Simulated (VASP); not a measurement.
Here is the system:

```xyz
10
Lattice="6.1594 0.0000 0.0000 4.1063 4.5909 0.0000 0.0000 0.0000 26.4853" Properties=species:S:1:pos:R:3 pbc="T T T"
Pb     1.5399     0.6886     8.1822
Pb     4.6196     2.0659     9.3067
Pb     7.6993     3.4432    10.4313
Pb     0.5133     0.2295    11.5558
Pb     3.5930     1.6068    12.6804
Pb     6.6727     2.9841    13.8049
Pb     9.7524     4.3614    14.9295
Pb     2.5664     1.1477    16.0540
Pb     5.6461     2.5250    17.1786
Pb     8.7258     3.9023    18.3031
```

All values below come from PBE GGA, VASP's PBE PAW potentials (set 64) (plane waves; VASP). Numerical set-up: PREC = Normal, EDIFF = 1E-5, 400 eV cut-off, 6×6×1 Γ-centred mesh, first-order Methfessel-Paxton smearing of 0.10 eV, potentials Pb_d.

Question: The ions are relaxed. Which structure does the run end with?

Answer: 
```xyz
10
Lattice="6.1594 0.0000 0.0000 4.1063 4.5909 0.0000 0.0000 0.0000 26.4853" Properties=species:S:1:pos:R:3 pbc="T T T"
Pb     1.4563     0.6513     8.4487
Pb     4.6526     2.0807     9.2674
Pb     7.6914     3.4397    10.3568
Pb     0.5076     0.2270    11.5231
Pb     3.6320     1.6243    12.6115
Pb     6.6336     2.9666    13.8738
Pb     9.7581     4.3639    14.9621
Pb     2.5743     1.1513    16.1284
Pb     5.6131     2.5103    17.2179
Pb     8.8094     3.9397    18.0366
```

Question: How much energy does the relaxation gain?

Answer: The energy (σ→0) changes by -25.1 meV/atom, in 12 ionic steps.

The cell is a thin slab with vacuum, built from Pb (fcc): (210) face.
